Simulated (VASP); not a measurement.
Calculation: PBE GGA, VASP's PBE PAW potentials (set 64) (plane waves; VASP).

Input for VASP

File KPOINTS:
```
K-points
0
G
  4 4 1
0 0 0
```

POSCAR:
```
Si on Au
1
    7.6805940000     0.0000000000     0.0000000000
   -3.8402970000     6.6515890000     0.0000000000
    0.0000000000     0.0000000000    31.3218430000
Au Si
28 24
Direct
  0.0000000000   0.0000000000   0.2297623809
  0.2392954348   0.0491744104   0.3088105202
  0.1885689009   0.2399771617   0.3860595869
  0.0000000000   0.0000000000   0.4642400186
  0.1425731255   0.4287378746   0.2298580849
  0.3819243819   0.4767119720   0.3086583844
  0.3333330000   0.6666670000   0.3869802726
  0.1459985794   0.4325341048   0.4681627232
  0.2861647490   0.8574268745   0.2298580849
  0.5232880280   0.9052124099   0.3086583844
  0.4791837510   0.0944597912   0.3877013895
  0.2865355255   0.8540014206   0.4681627232
  0.4282293508   0.2851277387   0.2297604951
  0.6666670000   0.3333330000   0.3088842707
  0.6152760401   0.5208162490   0.3877013895
  0.4216029869   0.2724515817   0.4650904907
  0.5712621254   0.7138352510   0.2298580849
  0.8098789757   0.7607045652   0.3088105202
  0.7600228383   0.9485917392   0.3860595869
  0.5674658952   0.7134644745   0.4681627232
  0.7148722613   0.1431016122   0.2297604951
  0.9508255896   0.1901210243   0.3088105202
  0.9055402088   0.3847239599   0.3877013895
  0.7275484183   0.1491514052   0.4650904907
  0.8568983878   0.5717706492   0.2297604951
  0.0947875901   0.6180756181   0.3086583844
  0.0514082608   0.8114310991   0.3860595869
  0.8508485948   0.5783970131   0.4650904907
  0.6666670000   0.3333330000   0.5668134536
  0.3350310748   0.1734693040   0.5395228833
  0.4973392550   0.4989732910   0.6667544203
  0.6666670000   0.3333330000   0.6426445862
  0.3273421800   0.1632556495   0.7678051967
  0.5054758300   0.4937855303   0.7437872466
  0.6648168876   0.8266437424   0.5641491610
  0.3333330000   0.6666670000   0.5355821978
  0.5010267090   0.9983659640   0.6667544203
  0.6653642432   0.8303639865   0.6408609105
  0.3333330000   0.6666670000   0.7506298772
  0.5062144697   0.0116902997   0.7437872466
  0.1618278547   0.3351831124   0.5641491610
  0.8265306960   0.1615627707   0.5395228833
  0.0016340360   0.5026607450   0.6667544203
  0.1650007433   0.3346357568   0.6408609105
  0.8367443505   0.1640875305   0.7678051967
  0.9883097003   0.4945241700   0.7437872466
  0.1733562576   0.8381721453   0.5641491610
  0.8384372293   0.6649689252   0.5395228833
  0.0000000000   0.0000000000   0.6651872802
  0.1696360135   0.8349992567   0.6408609105
  0.8359124695   0.6726578200   0.7678051967
  0.0000000000   0.0000000000   0.7418381827
```

### INCAR
```
# general
SYSTEM =Si on Au
PREC   =Normal
ENCUT  =350
LREAL  =Auto
LASPH  =.True.
SYMPREC=1E-4

# electronic loop
EDIFF  =1E-6   # SCF stop (eV)
NELM   =100
NELMIN =4
ALGO   =Normal   # blocked Davidson
LMAXMIX=6

# smearing
ISMEAR =1   # Methfessel-Paxton
SIGMA  =0.1

# functional
GGA    =PE

# output
LWAVE  =.False.
LCHARG =.False.
LORBIT =11   # lm-projected
LVHAR  =.True.

# other
LDIPOL =.True.
IDIPOL =3
DIPOL  =0.5 0.5 0.5
```

POTCAR, in this order: Au Si (PBE.64 set). Program: vasp_std. Read from the step before: WAVECAR.

What VASP printed:

### OSZICAR
```
       N       E                     dE             d eps       ncg     rms          rms(c)
DAV:   1    -0.212432843409E+03   -0.21243E+03   -0.45874E-02  3284   0.396E-01    0.513E-01
DAV:   2    -0.216119163594E+03   -0.36863E+01   -0.12115E+01  3316   0.821E+00    0.612E+00
DAV:   3    -0.212416663719E+03    0.37025E+01   -0.71598E+00  3304   0.790E+00    0.379E-01
DAV:   4    -0.212421460523E+03   -0.47968E-02   -0.69383E-02  2216   0.750E-01    0.256E-01
DAV:   5    -0.212420032150E+03    0.14284E-02   -0.10030E-02  2240   0.185E-01    0.740E-02
DAV:   6    -0.212419833219E+03    0.19893E-03   -0.11329E-03  2312   0.130E-01    0.305E-02
DAV:   7    -0.212419855845E+03   -0.22627E-04   -0.19604E-04  2136   0.292E-02    0.210E-02
DAV:   8    -0.212419848814E+03    0.70310E-05   -0.51256E-05  2128   0.124E-02    0.159E-02
DAV:   9    -0.212419846261E+03    0.25533E-05   -0.23417E-05  2128   0.110E-02    0.536E-03
DAV:  10    -0.212419845831E+03    0.43004E-06   -0.33578E-06  1432   0.362E-03
   1 F= -.21241985E+03 E0= -.21241714E+03  d E =-.813236E-02
```

### OUTCAR
```
------------------------ aborting loop because EDIFF is reached ----------------------------------------
  FORCE on cell =-STRESS in cart. coord.  units (eV):
  Direction    XX          YY          ZZ          XY          YZ          ZX
  --------------------------------------------------------------------------------------
  Total       -3.9693097     -3.9693091     -4.2386551     -0.0000028      0.0000000      0.0000000
  in kB       -3.9742762     -3.9742756     -4.2439586     -0.0000028      0.0000000      0.0000000
  external PRESSURE =      -4.0641701 kB  Pullay stress =       0.0000000 kB
  volume of cell :     1600.18
      direct lattice vectors                 reciprocal lattice vectors
     7.680594000  0.000000000  0.000000000     0.130198263  0.075170008  0.000000000
    -3.840297000  6.651589000  0.000000000     0.000000000  0.150340016  0.000000000
     0.000000000  0.000000000 31.321843000     0.000000000  0.000000000  0.031926602
 POSITION                                       TOTAL-FORCE (eV/Angst)
 -----------------------------------------------------------------------------------
      0.00000      0.00000      7.19658         0.000000     -0.000000      0.004286
      1.64909      0.32709      9.67251         0.001998      0.009574      0.011717
      0.52674      1.59623     12.09210        -0.007025     -0.007303     -0.010064
      0.00000      0.00000     14.54085         0.000000     -0.000000      0.026777
     -0.55143      2.85179      7.19958         0.002719      0.003552      0.000248
      1.10269      3.17089      9.66775        -0.005627      0.013058      0.011300
     -0.00000      4.43439     12.12094         0.000000     -0.000000      0.025069
     -0.53970      2.87704     14.66372        -0.005640     -0.000120      0.003212
     -1.09486      5.70325      7.19958         0.001717     -0.004131      0.000248
      0.54288      6.02110      9.66775        -0.008495     -0.011402      0.011300
      3.31766      0.62831     12.14352         0.011981     -0.003861     -0.013038
     -1.07886      5.68047     14.66372         0.002716      0.004945      0.003212
      2.19408      1.89655      7.19652        -0.001872     -0.003534      0.000911
      3.84030      2.21719      9.67482        -0.000000     -0.000000      0.021572
      2.72560      3.46426     12.14352        -0.009334     -0.008445     -0.013038
      2.19187      1.81224     14.56749         0.000050     -0.007207      0.008556
      1.64629      4.74814      7.19958        -0.004436      0.000579      0.000248
      3.29902      5.05989      9.67251         0.007292     -0.006517      0.011717
      2.19455      6.30964     12.09210         0.009837     -0.002432     -0.010064
      1.61856      4.74567     14.66372         0.002924     -0.004825      0.003212
      4.94109      0.95185      7.19652         0.003997      0.000146      0.000911
      6.57278      1.26461      9.67251        -0.009290     -0.003057      0.011717
      5.47763      2.55903     12.14352        -0.002647      0.012306     -0.013038
      5.01522      0.99209     14.56749         0.006217      0.003647      0.008556
      4.38572      3.80318      7.19652        -0.002125      0.003388      0.000911
     -1.64557      4.11118      9.66775         0.014122     -0.001656      0.011300
     -2.72129      5.39731     12.09210        -0.002812      0.009736     -0.010064
      4.31381      3.84726     14.56749        -0.006267      0.003560      0.008556
      3.84030      2.21719     17.75364         0.000000     -0.000000     -0.013280
      1.90706      1.15385     16.89885         0.005912      0.010999      0.018866
      1.90366      3.31897     20.88398        -0.011373      0.004582      0.006242
      3.84030      2.21719     20.12881         0.000000     -0.000000     -0.026075
      1.88723      1.08591     24.04907         0.002238      0.004541     -0.016012
      1.98607      3.28446     23.29679        -0.008191      0.000427     -0.011187
      1.93163      5.49849     17.67019        -0.008779      0.006229     -0.014977
     -0.00000      4.43439     16.77542         0.000000     -0.000000      0.005196
      0.01416      6.64072     20.88398         0.001719     -0.012140      0.006242
      1.92155      5.52324     20.07294         0.003155      0.000002     -0.010850
     -0.00000      4.43439     23.51111         0.000000     -0.000000     -0.013003
      3.84313      0.07776     23.29679         0.003726     -0.007307     -0.011187
     -0.04427      2.22950     17.67019         0.009784      0.004488     -0.014977
      5.72780      1.07465     16.89885        -0.012482     -0.000379      0.018866
     -1.91782      3.34349     20.88398         0.009654      0.007559      0.006242
     -0.01780      2.22586     20.07294        -0.001576     -0.002733     -0.010850
      5.79655      1.09144     24.04907        -0.005051     -0.000332     -0.016012
      5.69169      3.28937     23.29679         0.004465      0.006880     -0.011187
     -1.88735      5.57518     17.67019        -0.001005     -0.010717     -0.014977
      3.88602      4.42310     16.89885         0.006570     -0.010620      0.018866
      0.00000      0.00000     20.83489         0.000000     -0.000000      0.014726
     -1.90374      5.55407     20.07294        -0.001579      0.002731     -0.010850
      3.83710      4.47424     24.04907         0.002813     -0.004208     -0.016012
      0.00000      0.00000     23.23574         0.000000     -0.000000     -0.000037
 -----------------------------------------------------------------------------------
    total drift:                               -0.000346      0.000215      0.037603
  FREE ENERGIE OF THE ION-ELECTRON SYSTEM (eV)
  ---------------------------------------------------
  free  energy   TOTEN  =      -212.4198458310 eV

  energy  without entropy=     -212.4117134663  energy(sigma->0) =     -212.41713504

 total charge

# of ion       s       p       d       tot
------------------------------------------
    1        0.551   0.245   8.759   9.555
    2        0.525   0.307   8.766   9.598
    3        0.528   0.314   8.762   9.604
    4        0.531   0.293   8.776   9.600
    5        0.548   0.248   8.759   9.555
    6        0.523   0.306   8.770   9.599
    7        0.526   0.308   8.771   9.605
    8        0.541   0.319   8.755   9.614
    9        0.548   0.248   8.759   9.555
   10        0.523   0.306   8.770   9.599
   11        0.534   0.317   8.755   9.606
   12        0.541   0.319   8.755   9.614
   13        0.551   0.245   8.761   9.557
   14        0.528   0.302   8.773   9.603
   15        0.534   0.317   8.755   9.606
   16        0.590   0.364   8.711   9.665
   17        0.548   0.248   8.759   9.555
   18        0.525   0.307   8.766   9.598
   19        0.528   0.314   8.762   9.604
   20        0.541   0.319   8.755   9.614
   21        0.551   0.245   8.761   9.557
   22        0.525   0.307   8.766   9.598
   23        0.534   0.317   8.755   9.606
   24        0.590   0.364   8.711   9.665
   25        0.551   0.245   8.761   9.557
   26        0.523   0.306   8.770   9.599
   27        0.528   0.314   8.762   9.604
   28        0.590   0.364   8.711   9.665
   29        0.767   0.904   0.000   1.671
   30        0.760   0.879   0.000   1.640
   31        0.765   0.901   0.000   1.665
   32        0.762   0.930   0.000   1.692
...
```
(Selected blocks of OUTCAR.)

**OUTCAR**
```
 val. band max:        2.4981715056   @ k =   0.5000  -0.0000   0.0000

 cond. band min:       2.5305425632   @ k =   0.2500   0.2500   0.0000


 Fermi energy:         2.5127673317

 k-point     1 :       0.0000    0.0000    0.0000
  band No.  band energies     occupation
      1      -9.2139      2.00000
      2      -8.6343      2.00000
      3      -7.7093      2.00000
      4      -6.9634      2.00000
      5      -6.9570      2.00000
      6      -6.9570      2.00000
      7      -6.6432      2.00000
      8      -6.5607      2.00000
      9      -6.5607      2.00000
     10      -6.3671      2.00000
     11      -5.9974      2.00000
     12      -5.8182      2.00000
     13      -5.8182      2.00000
     14      -5.4896      2.00000
     15      -5.0044      2.00000
     16      -4.9632      2.00000
     17      -4.9631      2.00000
     18      -4.6932      2.00000
     19      -4.3736      2.00000
     20      -4.3735      2.00000
     21      -4.3467      2.00000
     22      -4.2756      2.00000
     23      -4.2587      2.00000
     24      -4.1920      2.00000
     25      -4.1920      2.00000
     26      -3.7625      2.00000
     27      -3.7112      2.00000
     28      -3.7112      2.00000
     29      -3.6900      2.00000
     30      -3.6782      2.00000
     31      -3.6782      2.00000
     32      -3.6334      2.00000
     33      -3.4761      2.00000
     34      -3.4262      2.00000
     35      -3.4231      2.00000
     36      -3.4230      2.00000
     37      -3.3778      2.00000
     38      -3.3778      2.00000
     39      -3.2535      2.00000
     40      -3.2327      2.00000
     41      -3.2327      2.00000
     42      -3.2254      2.00000
     43      -3.1745      2.00000
     44      -3.1745      2.00000
     45      -3.0909      2.00000
     46      -3.0690      2.00000
     47      -3.0639      2.00000
     48      -3.0639      2.00000
     49      -3.0321      2.00000
     50      -3.0321      2.00000
     51      -2.9067      2.00000
...
```

This is a single-point run with atoms and cell held fixed; its electronic loop converged, and forces of up to about 0.03 eV/Å remain. The stack is a metal: the printed band maximum and minimum are only the levels nearest the Fermi energy on this k-mesh, not the edges of a gap.  Unless said otherwise, spin-orbit coupling is left out, though it shifts the bands of the heavy elements here.

The cell is a stack of two materials, a slab of Au and one of Si, strained to share one in-plane lattice, with vacuum above and below.
